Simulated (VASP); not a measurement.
A convergence study with VASP on SrF2 (space group no. 225 when undisturbed): a few settings are varied, all else stays as given below, so the limit is that of these other settings. One atom is moved off its site, so that forces are finite.

```
CELL_PARAMETERS angstrom
      0.00000     2.88550     2.88550
      2.88550     0.00000     2.88550
      2.88550     2.88550     0.00000
ATOMIC_POSITIONS crystal
  Sr 0.00866 0.00866 0.99134
  F  0.25000 0.25000 0.25000
  F  0.75000 0.75000 0.75000
```

The numbers are results of PBE GGA, VASP's PBE PAW potentials (set 64) (plane waves; VASP 6.6.1), not measurements. The last row used: 400 eV cut-off, 14×14×14 Γ-centred mesh shifted by (0.5, 0.5, 0.5), Fermi-Dirac smearing of 0.020 eV, potentials Sr_sv F.

Gaps are read on the run's mesh, which can miss a band edge. The pressures include the Pulay stress of the 400 eV cut-off, which is low for fluorine and makes them too negative: they show convergence with the mesh, not whether the cell is stretched or compressed.

```json
[
 {"setting": "2×2×2 mesh", "E (eV/atom)": "-5.6900", "pressure (GPa)": "-3.95", "gap on the mesh (eV)": "8.559", "irreducible k-points": "3"},
 {"setting": "3×3×3 mesh", "E (eV/atom)": "-5.6924", "pressure (GPa)": "-3.77", "gap on the mesh (eV)": "7.827", "irreducible k-points": "10"},
 {"setting": "4×4×4 mesh", "E (eV/atom)": "-5.6920", "pressure (GPa)": "-3.78", "gap on the mesh (eV)": "7.494", "irreducible k-points": "20"},
 {"setting": "5×5×5 mesh", "E (eV/atom)": "-5.6921", "pressure (GPa)": "-3.78", "gap on the mesh (eV)": "7.330", "irreducible k-points": "39"},
 {"setting": "6×6×6 mesh", "E (eV/atom)": "-5.6917", "pressure (GPa)": "-3.80", "gap on the mesh (eV)": "7.238", "irreducible k-points": "63"},
 {"setting": "7×7×7 mesh", "E (eV/atom)": "-5.6920", "pressure (GPa)": "-3.79", "gap on the mesh (eV)": "7.181", "irreducible k-points": "100"},
 {"setting": "8×8×8 mesh", "E (eV/atom)": "-5.6920", "pressure (GPa)": "-3.78", "gap on the mesh (eV)": "7.143", "irreducible k-points": "144"},
 {"setting": "9×9×9 mesh", "E (eV/atom)": "-5.6922", "pressure (GPa)": "-3.77", "gap on the mesh (eV)": "7.115", "irreducible k-points": "205"},
 {"setting": "10×10×10 mesh", "E (eV/atom)": "-5.6923", "pressure (GPa)": "-3.76", "gap on the mesh (eV)": "7.095", "irreducible k-points": "275"},
 {"setting": "12×12×12 mesh", "E (eV/atom)": "-5.6921", "pressure (GPa)": "-3.78", "gap on the mesh (eV)": "7.070", "irreducible k-points": "468"},
 {"setting": "13×13×13 mesh", "E (eV/atom)": "-5.6920", "pressure (GPa)": "-3.78", "gap on the mesh (eV)": "7.062", "irreducible k-points": "595"},
 {"setting": "14×14×14 mesh", "E (eV/atom)": "-5.6921", "pressure (GPa)": "-3.78", "gap on the mesh (eV)": "7.056", "irreducible k-points": "735"}
]
```

Left out are rungs that failed or repeat a setting and relaxations that didn't move; long series are thinned to 24 rows.

The structure is a typed SrF2 crystal (space group no. 225). The cell was not relaxed at this level, it is distorted from the ideal structure.
